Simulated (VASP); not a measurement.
Given:

```xyz
16
Lattice="2.8273 0.0000 0.0000 0.0000 3.9984 0.0000 0.0000 0.0000 26.0090" Properties=species:S:1:pos:R:3 pbc="T T T"
Li     0.0000     0.0000     8.0568
Li     1.4136     1.9992     9.4704
Li     0.0000     0.0000    10.8840
Li     1.4136     1.9992    12.2977
Li     0.0000     0.0000    13.7113
Li     1.4136     1.9992    15.1250
Li     0.0000     0.0000    16.5386
Li     1.4136     1.9992    17.9522
H      1.4136     0.0000     9.4704
H      0.0000     1.9992     8.0568
H      1.4136     0.0000    12.2977
H      0.0000     1.9992    10.8840
H      1.4136     0.0000    15.1250
H      0.0000     1.9992    13.7113
H      1.4136     0.0000    17.9522
H      0.0000     1.9992    16.5386
```

Level of theory: PBE GGA, VASP's PBE PAW potentials (set 64) (plane waves; VASP). Numerical set-up: PREC = Normal, EDIFF = 1E-5, 450 eV cut-off, 7×5×1 Γ-centred mesh, Gaussian smearing of 0.050 eV, potentials Li_sv H.

**Question.** The ions are relaxed. What does this cell relax into?

**Answer.** 
```xyz
16
Lattice="2.8273 0.0000 0.0000 0.0000 3.9984 0.0000 0.0000 0.0000 26.0090" Properties=species:S:1:pos:R:3 pbc="T T T"
Li     0.0000     0.0000     8.1827
Li     1.4136     1.9992     9.3612
Li     0.0000     0.0000    10.9082
Li     1.4136     1.9992    12.2812
Li     0.0000     0.0000    13.7278
Li     1.4136     1.9992    15.1008
Li     0.0000     0.0000    16.6478
Li     1.4136     1.9992    17.8263
H      1.4136     0.0000     9.4200
H      0.0000     1.9992     8.0706
H      1.4136     0.0000    12.2879
H      0.0000     1.9992    10.8879
H      1.4136     0.0000    15.1211
H      0.0000     1.9992    13.7211
H      1.4136     0.0000    17.9384
H      0.0000     1.9992    16.5890
```

**Question.** How much energy does the relaxation gain?

**Answer.** The energy (σ→0) changes by -6.4 meV/atom, in 11 ionic steps.

The cell is a thin slab with vacuum, built from LiH (rock salt): (110) face.
